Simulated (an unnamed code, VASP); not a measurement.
**LiF: VASP beside the unnamed code**

One calculation is typed for both programs; each brings its own data sets. How far apart do they land? The cell is generated by rule, not measured, and may not be a known phase. The structure shown is the end of the unnamed-code relaxation below.

Program: the unnamed code. Level of theory: plane waves, with VASP 6.6.1 beside it; PBE. Results are calculated unless marked as measured.

The structure was built from a prototype and need not be the compound's stable phase.

### 1. The structure

The structure is trigonal, space group R-3m (No. 166). Conventional cell: a = 2.835 Å, b = 2.835 Å, c = 7.083 Å, α = 90.00°, β = 90.00°, γ = 120.00°. Li has 6 F at 2.02 Å nearest. F has 6 Li at 2.02 Å nearest. Farther neighbours and most contacts between anions are not listed.

### 2. The unnamed code: relaxation, PBE

The unnamed code runs on its default PAW (the set named soft_2) files.

This run makes the geometry at which the two programs are then compared.

input.yaml

```yaml
crystal:
  lattice:
    - [2.835, 0.0, 0.0]
    - [-1.4175, 2.4551820197, 0.0]
    - [0.0, 0.0, 7.123047143]
  atoms:
    - { symbol: Li, position: [0.0, 0.0, 0.0] }
    - { symbol: F, position: [0.3333333333, 0.6666666667, 0.1666666667] }
    - { symbol: Li, position: [0.6666666667, 0.3333333333, 0.3333333333] }
    - { symbol: F, position: [0.0, 0.0, 0.5] }
    - { symbol: Li, position: [0.3333333333, 0.6666666667, 0.6666666667] }
    - { symbol: F, position: [0.6666666667, 0.3333333333, 0.8333333333] }
kpoints:
  mp_grid: { grid: [12, 12, 4] }
scf:
  occupations: { method: fixed }
  max_iter: 120
hamiltonian:
  xc: pbe
output: {}
relax:
  f_tol: 0.01
  max_steps: 40
  cell: { fix: [a, b, angles] }
```

Run with:

```sh
> dft run input.yaml --threads 4 --pin off --max-ram 10240MiB --backend cpu --events-out ev --progress --plain --runs-dir out
```

Numbers of over 12 decimals in the logs are rounded to 6 here.

What it wrote:

```text
Engine: dft, x86_64-unknown-linux-gnu
Pseudopotentials: kind: paw
Pseudopotential: Li, paw, valence charge 3, recommended cutoff 420 eV (normal), Li.paw
Pseudopotential: F, paw, valence charge 7, recommended cutoff 420 eV (normal), F.paw
Functional definition: PBE
  parameter kappa = 0.804
  parameter beta = 0.066725
  exchange = pbe_x(kappa = kappa, mu = beta*pi^2/3)
  correlation = pbe_c(beta = beta)
Crystal: 6 atoms, lattice volume = 49.580 Å³
Basis set: ecut = 420 eV, 983 PW (Γ), exchange–correlation on 40×40×96 points (8 copies of the dense FFT grid, shifted against one another)
Bands: 21, of which v1, the nominal top of the filled ones, is band 15 counted from 1 (14 counted from 0)
Symmetry: 36 space group operations
Space group: R-3m (ITA 166), of the structure as read, at distance tolerance 3.7e-5 Å
k-points: 69 of 576
Non-local potential: Li, projectors of the file, l = 0: 3, l = 1: 2, l = 2: 1
Non-local potential: F, projectors of the file, l = 0: 2, l = 1: 2, l = 2: 1
PAW form: soft (Blöchl's): semilocal exchange-correlation on the pseudo side does not see the compensation charge
PAW one-centre angular grid: Li, 110 points (default); XC on 64 Gauss nodes
PAW one-centre angular grid: F, 110 points (default); XC on 64 Gauss nodes
Initial density: superposition of atomic densities (neutral atoms: chi_scale 0, normalization atom), corrected by the library's trained network
Initial wavefunctions: pseudopotential atomic-orbital guess
Functional: x = pbe(κ = 0.804, μ = 0.219515), c = pbe(β = 0.066725)
SCF iter   1: F=—  HF=-3048.500250 eV  |F-HF|=—  |Δ(HF+E_count)|=         —  Δρ=4.94e-4  dr2=2.33e-5  ethr=1.77e-3  ⟨swp⟩=4.6  Hψ=5894  notcnv=0  defer=228
preconditioner: auto → none  [insulator: Δε(μ)=8.928 eV  Ē_g=20.040 eV  n_scr=4 (ndim 8)  ℏωp=25.8 eV  f_vac=0.000  ε∞_Penn≈2.7]
SCF iter   2: F=—  HF=-3048.500200 eV  |F-HF|=—  |Δ(HF+E_count)|=   5.04e-5  Δρ=2.58e-4  dr2=3.92e-6  ethr=7.77e-8  ⟨swp⟩=2.0  Hψ=3183  notcnv=0  defer=267
SCF iter   3: F=—  HF=-3048.500315 eV  |F-HF|=—  |Δ(HF+E_count)|=   1.15e-4  Δρ=6.98e-5  dr2=3.46e-7  ethr=1.31e-8  ⟨swp⟩=2.0  Hψ=2522  notcnv=0  defer=198
automatic band count: iteration 3 solves 20 bands in place of 21: the levels show a gap, and the empty bands left out lie too high to hold charge; the band table lists the bands solved (type scf.n_extra_bands for more)
iter 4 did not close the SCF: its close was put off for the readings that it lacked (scf_convergence_deferred on its scf_iter line)
SCF iter   4: F=-3048.500326 eV  HF=-3048.500326 eV  |F-HF|=6.21e-8  |Δ(HF+E_count)|=   1.14e-5  Δρ=1.19e-5  dr2=5.83e-8  ethr=1.15e-9  ⟨swp⟩=2.0  Hψ=2375  notcnv=0  defer=198
iter 5 did not close the SCF: its close was put off for the readings that it lacked (scf_convergence_deferred on its scf_iter line)
SCF iter   5: F=-3048.500326 eV  HF=-3048.500326 eV  |F-HF|=3.38e-8  |Δ(HF+E_count)|=   9.78e-8  Δρ=1.11e-5  dr2=4.41e-8  ethr=1.94e-10  ⟨swp⟩=2.0  Hψ=2168  notcnv=0  defer=198
SCF iter   6: F=-3048.500326 eV  HF=-3048.500326 eV  |F-HF|=6.94e-9  |Δ(HF+E_count)|=   9.16e-9  Δρ=5.01e-6  dr2=9.07e-9  ethr=1.47e-10  ⟨swp⟩=2.0  Hψ=3777  notcnv=0
SCF 1 converged in 6 iterations: F = -3048.500326 eV  dr2 = 9.07e-9
  greatest PAW one-centre occupation: 1.000 electrons in one spin orbital (limit 2), on the Li atom at site 4 (counted from 0), in its partial waves of l = 0
relax step   1: F+E_penalty+E_count = -3048.50032612 eV  Δ(F+E_penalty+E_count) = +0.000e0 eV  max|allowed force component| = 2.409e-26 eV/Å  Δτ_max = 0.0000 Å  P = +1.280 GPa  Ω = 49.580 Å³  fix = [a, b, alpha, beta, gamma]  reactions: a +2.366, b +2.366 GPa  (6 SCF iters, dr2 threshold 1.00e-7 eV, accepted)
[...]
relax step   3: F+E_penalty+E_count = -3048.50211100 eV  Δ(F+E_penalty+E_count) = -6.406e-4 eV  max|allowed force component| = 2.091e-27 eV/Å  Δτ_max = 0.0000 Å  P = +1.697 GPa  Ω = 49.324 Å³  energy of the carried Pulay correction = +1.078e-3 eV  fix = [a, b, alpha, beta, gamma]  reactions: a +2.544, b +2.544 GPa  (3 SCF iters, dr2 threshold 4.17e-7 eV, accepted)
[...]
relax step   4: F+E_penalty+E_count = -3048.50103116 eV  Δ(F+E_penalty+E_count) = +1.080e-3 eV  max|allowed force component| = 1.889e-28 eV/Å  Δτ_max = 0.0000 Å  P = +1.655 GPa  Ω = 49.324 Å³  fix = [a, b, alpha, beta, gamma]  reactions: a +2.520, b +2.520 GPa  stress off target by 7.40e-2 GPa on what of the cell is left free  SCF on the basis re-selected at this cell (its energy is not comparable with the rows above)  (5 SCF iters)
[...]
relax step   5: F+E_penalty+E_count = -3048.50112555 eV  Δ(F+E_penalty+E_count) = -9.440e-5 eV  max|allowed force component| = 4.533e-28 eV/Å  Δτ_max = 0.0000 Å  P = +1.688 GPa  Ω = 49.303 Å³  energy of the carried Pulay correction = +8.948e-5 eV  fix = [a, b, alpha, beta, gamma]  reactions: a +2.533, b +2.533 GPa  (3 SCF iters, dr2 threshold 1.37e-8 eV, accepted)
[...]
relax step   6: F+E_penalty+E_count = -3048.50101974 eV  Δ(F+E_penalty+E_count) = +1.058e-4 eV  max|allowed force component| = 7.118e-27 eV/Å  Δτ_max = 0.0000 Å  P = +1.686 GPa  Ω = 49.303 Å³  fix = [a, b, alpha, beta, gamma]  reactions: a +2.533, b +2.533 GPa  stress off target by 6.09e-3 GPa on what of the cell is left free  SCF on the basis re-selected at this cell (its energy is not comparable with the rows above)  (4 SCF iters)
basis re-selected at this cell: Δ(F+E_penalty+E_count) = +1.058e-4 eV, ΔP = -0.002 GPa vs the last step (what re-selecting the basis moved, of the pressure what is left beyond the Pulay correction that the steps carried, after the strain that the cell walked since its last selection, with what the two solves' SCF thresholds leave and, on support functions, any second-order correction that the steps lacked; it is no m [...]
SCF converged after 4 iterations
Free energy (F): -3048.501020 eV
Harris-Foulkes:  -3048.501020 eV  (|F-HF|=2.73e-12)
Internal energy: -3048.501020 eV  (E = F + TS)
E sigma→0 (E₀):  -3048.501020 eV
Fermi energy:    0.988699 eV
--- Per-component energies (eV) ---
  E_band       = -354.316270
  E_kinetic    = 691.621899
  E_local      = -1927.948305  (includes V_loc(G=0)·N_el)
  E_nonlocal   = 121.102815
  E_hartree    = 675.704214
  E_xc         = -275.443233
  E_vxc        = -353.320131  (∫ρ·V_xc dr)
  E_paw        = -665.401262  (= ΣΔE_a)
  E_vpaw       = -237.187758  (= ΣTr[D̂ρ^β])
  E_aug_tail   = 0.006627  (compensation charges beyond the density's cutoff)
  E_ewald      = -1668.143774
  E_smearing   = -0.000000  (= −TS)
  E_closure    = 0.000000  (closes the sum)
  Σ components = -3048.501020   (vs F -3048.501020, Δ=0.00e0)
--- Forces (eV/Å), atoms counted from 1 ---
  atom   1  Li    -0.00000000     0.00000000     0.00000000
  atom   2  F      0.00000000     0.00000000     0.00000000
  atom   3  Li     0.00000000    -0.00000000    -0.00000000
  atom   4  F      0.00000000     0.00000000     0.00000000
  atom   5  Li     0.00000000     0.00000000     0.00000000
  atom   6  F     -0.00000000    -0.00000000    -0.00000000
  max |Σ_I F_I| component: 8.54e-27 eV/Å
--- Stress (GPa, compression-positive) ---
        2.532687      -0.000000      -0.000000
        0.000000       2.532687       0.000000
        0.000000       0.000000      -0.006086
  P = ⅓ Tr σ = 1.6864 GPa (16.864 kbar)
--- Relaxed structure (4 steps of the walk, 4 accepted, 2 SCFs on fresh bases) ---
  F+E_penalty+E_count = -3048.50101974 eV   max|allowed force component| = 7.118e-27 eV/Å   (the final SCF, on the basis selected at the relaxed cell)
  cell:  # Å, volume = 49.3032 Å³
    - [2.835000, 0, 0]
    - [-1.417500, 2.455182, 0]
    - [0, 0, 7.083345]
  atoms:
    - { symbol: Li, position: [0, 0, 0] }
    - { symbol: F, position: [0.333333, 0.666667, 0.166667] }
    - { symbol: Li, position: [0.666667, 0.333333, 0.333333] }
    - { symbol: F, position: [0, 0, 0.5] }
    - { symbol: Li, position: [0.333333, 0.666667, 0.666667] }
    - { symbol: F, position: [0.666667, 0.333333, 0.833333] }
```

Run time: 1.8 s. Hardware: 4 threads of AMD EPYC 9R45 (Zen 5), shared host; peak memory 0.43 GiB.

### 3. VASP: single point, PBE

The same cell, functional and mesh now go to VASP, with its own data sets.

Lines of VASP's logs that name or quote its potential files are left out.

INCAR

```
SYSTEM = LiF
PREC = Accurate
ENCUT = 520
EDIFF = 1E-6
ISMEAR = 0
SIGMA = 0.01
LREAL = .FALSE.
LASPH = .TRUE.
NELM = 80
ALGO = Normal
ISIF = 2
LWAVE = .FALSE.
LCHARG = .FALSE.
GGA = PE
NBANDS = 24
```

POSCAR

```
LiF
1.0
    2.8350000000      0.0000000000      0.0000000000
   -1.4175000000      2.4551820197      0.0000000000
    0.0000000000      0.0000000000      7.0833449561
Li F
3 3
Direct
    0.0000000000      0.0000000000      0.0000000000
    0.6666666667      0.3333333333      0.3333333333
    0.3333333333      0.6666666667      0.6666666667
    0.3333333333      0.6666666667      0.1666666667
    0.0000000000      0.0000000000      0.5000000000
    0.6666666667      0.3333333333      0.8333333333
```

KPOINTS

```
Automatic mesh
0
G
  12 12 4
  0 0 0
```

Potentials, in the order of the species: Li_sv and F (PBE family, release 64).

Run with:

```sh
> mpirun -np 1 vasp_std > vasp.out
```

What it wrote:

```text
[banner, memory and clock lines left out]
POSCAR found type information on POSCAR LiF
 POSCAR found :  2 types and       6 ions
 LDA part: xc-table for (Slater+PW92), standard interpolation
 POSCAR, INCAR and KPOINTS ok, starting setup
 FFT: planning ... GRIDC
 FFT: planning ... GRID_SOFT
 FFT: planning ... GRID
 WAVECAR not read
 entering main loop
N       E                     dE             d eps       ncg     rms          rms(c)
DAV:   1     0.200278703957E+03    0.20028E+03   -0.15657E+04  3312   0.136E+03
DAV:   2    -0.144209788278E+02   -0.21470E+03   -0.20787E+03  4008   0.345E+02
DAV:   3    -0.297137926778E+02   -0.15293E+02   -0.15185E+02  5728   0.736E+01
DAV:   4    -0.304365824338E+02   -0.72279E+00   -0.72239E+00  4184   0.135E+01
DAV:   5    -0.304440056855E+02   -0.74233E-02   -0.74217E-02  4760   0.155E+00    0.787E+00
DAV:   6    -0.288647261187E+02    0.15793E+01   -0.47526E+00  4016   0.147E+01    0.238E+00
DAV:   7    -0.288893491553E+02   -0.24623E-01   -0.18901E-01  4472   0.255E+00    0.159E+00
DAV:   8    -0.289117278921E+02   -0.22379E-01   -0.64706E-02  4520   0.222E+00    0.336E-01
DAV:   9    -0.289107423259E+02    0.98557E-03   -0.10301E-02  4696   0.728E-01    0.102E-01
DAV:  10    -0.289112379323E+02   -0.49561E-03   -0.10612E-03  3936   0.223E-01    0.713E-02
DAV:  11    -0.289112018805E+02    0.36052E-04   -0.13266E-04  4424   0.936E-02    0.666E-03
DAV:  12    -0.289112019375E+02   -0.56922E-07   -0.31265E-06  4336   0.145E-02
   1 F= -.28911202E+02 E0= -.28911202E+02  d E =-.189243E-75
```

Parts of OUTCAR (step 3):

```text
 ion  position               nearest neighbor table
   1  0.000  0.000  0.000-   4 2.02   6 2.02   4 2.02   6 2.02   6 2.02   4 2.02
   2  0.667  0.333  0.333-   4 2.02   4 2.02   4 2.02   5 2.02   5 2.02   5 2.02
   3  0.333  0.667  0.667-   6 2.02   6 2.02   6 2.02   5 2.02   5 2.02   5 2.02
   4  0.333  0.667  0.167-   2 2.02   2 2.02   2 2.02   1 2.02   1 2.02   1 2.02
   5  0.000  0.000  0.500-   2 2.02   3 2.02   3 2.02   2 2.02   2 2.02   3 2.02
   6  0.667  0.333  0.833-   3 2.02   3 2.02   3 2.02   1 2.02   1 2.02   1 2.02

   3 primitive cells build up your supercell.

   3 primitive cells build up your supercell.

----------------------------------------------------------------------------------------

  volume of cell :      16.4344

  direct lattice vectors                    reciprocal lattice vectors
     0.000000000 -1.636788013  2.361114985    -0.000000000 -0.407301777  0.141176239
     1.417500000  0.818394007  2.361114986     0.352733686  0.203650889  0.141176239
    -1.417500000  0.818394006  2.361114985    -0.352733686  0.203650889  0.141176239

 Following reciprocal coordinates:
            Coordinates               Weight
  0.000000  0.000000  0.000000      1.000000
  0.083333 -0.000000  0.000000      6.000000
  0.166667  0.000000  0.000000      6.000000
  0.250000  0.000000  0.000000      6.000000
  0.333333  0.000000  0.000000      6.000000
  0.416667 -0.000000  0.000000      6.000000
  0.500000  0.000000  0.000000      3.000000
[...]
15      -1.5032      2.00000
     16      11.3500      0.00000
     17      11.3500      0.00000
     18      13.7288      0.00000
     19      14.2499      0.00000
     20      14.6277      0.00000
     21      14.6277      0.00000
     22      16.8549      0.00000
     23      17.8422      0.00000
     24      17.8422      0.00000

 k-point    17 :       0.2500    0.2500    0.0000
  band No.  band energies     occupation
      1     -41.9319      2.00000
      2     -41.9200      2.00000
      3     -41.9200      2.00000
      4     -20.5447      2.00000
      5     -20.3963      2.00000
      6     -20.3963      2.00000
      7      -3.4188      2.00000
      8      -3.4188      2.00000
      9      -2.9099      2.00000
     10      -2.4872      2.00000
     11      -2.4872      2.00000
     12      -2.3562      2.00000
     13      -1.7667      2.00000
     14      -1.7667      2.00000
     15      -1.3277      2.00000
     16      10.9572      0.00000
     17      12.5595      0.00000
     18      12.5595      0.00000
     19      14.4097      0.00000
     20      14.4097      0.00000
     21      14.7158      0.00000
     22      17.3767      0.00000
     23      17.3768      0.00000
     24      18.2543      0.00000

 k-point    18 :       0.3333    0.2500    0.0000
  band No.  band energies     occupation
      1     -41.9241      2.00000
      2     -41.9201      2.00000
      3     -41.9174      2.00000
      4     -20.4609      2.00000
      5     -20.4085      2.00000
      6     -20.3605      2.00000
      7      -3.5120      2.00000
      8      -3.2651      2.00000
      9      -3.0435      2.00000
     10      -2.6532      2.00000
     11      -2.6440      2.00000
     12      -2.5631      2.00000
     13      -1.8232      2.00000
     14      -1.6515      2.00000
     15      -1.4859      2.00000
     16      11.6301      0.00000
     17      12.2027      0.00000
     18      13.1713      0.00000
     19      13.9573      0.00000
     20      14.2157      0.00000
     21      14.2955      0.00000
     22      17.3633      0.00000
     23      17.7647      0.00000
     24      18.0854      0.00000

 k-point    19 :       0.3333    0.3333    0.0000
  band No.  band energies     occupation
      1     -41.9193      2.00000
      2     -41.9193      2.00000
      3     -41.9193      2.00000
      4     -20.3970      2.00000
      5     -20.3970      2.00000
      6     -20.3970      2.00000
      7      -3.1702      2.00000
      8      -3.1702      2.00000
      9      -3.1702      2.00000
     10      -2.8166      2.00000
     11      -2.8166      2.00000
     12      -2.8166      2.00000
     13      -1.6572      2.00000
     14      -1.6572      2.00000
     15      -1.6572      2.00000
     16      12.4714      0.00000
     17      12.4714      0.00000
     18      12.4714      0.00000
     19      13.9510      0.00000
     20      13.9510      0.00000
     21      13.9510      0.00000
     22      17.8097      0.00000
     23      17.8097      0.00000
     24      17.8099      0.00000

 [... further k-points ...]

------------------------ aborting loop because EDIFF is reached ----------------------------------------

  FORCE on cell =-STRESS in cart. coord.  units (eV):
  Direction    XX          YY          ZZ          XY          YZ          ZX
  --------------------------------------------------------------------------------------
  augment   108.44018   108.44014   108.33769    -0.00004     0.00000    -0.00000
  -------------------------------------------------------------------------------------
  Total        0.6310777      0.6310777     -0.1477158      0.0000000      0.0000000      0.0000000
  in kB       20.5077607     20.5077607     -4.8002330      0.0000000      0.0000000      0.0000000
  external PRESSURE =      12.0717628 kB  Pullay stress =       0.0000000 kB

 VOLUME and BASIS-vectors are now :
 -----------------------------------------------------------------------------
  energy-cutoff  :      520.00
  volume of cell :       49.30
      direct lattice vectors                 reciprocal lattice vectors
     2.835000000  0.000000000  0.000000000     0.352733686  0.203650889  0.000000000
    -1.417500000  2.455182020  0.000000000     0.000000000  0.407301777  0.000000000
     0.000000000  0.000000000  7.083344956     0.000000000  0.000000000  0.141176239

 POSITION                                       TOTAL-FORCE (eV/Angst)
 -----------------------------------------------------------------------------------
      0.00000      0.00000      0.00000         0.000000      0.000000     -0.000000
      1.41750      0.81839      2.36111         0.000000      0.000000     -0.000000
     -0.00000      1.63679      4.72223         0.000000     -0.000000     -0.000000
     -0.00000      1.63679      1.18056        -0.000000     -0.000000      0.000000
      0.00000      0.00000      3.54167        -0.000000      0.000000     -0.000000
      1.41750      0.81839      5.90279        -0.000000      0.000000     -0.000000
 -----------------------------------------------------------------------------------
    total drift:                                0.000000      0.000000      0.000000

  FREE ENERGIE OF THE ION-ELECTRON SYSTEM (eV)
  ---------------------------------------------------
  free  energy   TOTEN  =       -28.9112019375 eV

  energy  without entropy=      -28.9112019375  energy(sigma->0) =      -28.91120194

[... 5 further parts left out ...]
```

The run ends at a pressure of 1.21 GPa.

### 4. Comparison

Known differences besides the potentials themselves: fixed occupations in the unnamed code, narrow Gaussian smearing in VASP; the cutoff is 420 eV in the unnamed code and 520 eV in VASP; the unnamed code's pressure holds a Pulay correction, VASP's none. Total energies have different zeros and are not compared.

Compared:

```csv
quantity,unnamed code,VASP,difference
pressure (GPa),1.69,1.21,+0.48
gap on the k mesh (eV),8.998,9.000,-0.002
```

A gap on the mesh is an upper bound, since the band edges may lie between its points.

### 5. Outcome

```
difference in gap on the k mesh (single point, PBE) : -0.0017 eV
```

What this shows: The difference in gap on the k mesh is -0.0017 eV (single point, PBE), within the 0.08 eV picked in this series as the mark of a large difference. 1 further pair of this series is not shown here. Such differences can come from data sets, numerical settings and the points named under the comparisons, not from the functional's error against experiment.

[Lines on the potential files, build, host, timing and source positions are cut from VASP's logs without a mark.]

[Logs are printed without paths, hosts, clocks, repeated set-up lines and the standing remarks that a program may print on its own settings, such as how far it seeks lower states.]

[Hosts, paths, dates, database ids (printed as entryN), source tags and the programs' standing remarks are cut or masked in the printed files.]

[VASP runs that did not converge can be left out without a line of their own.]
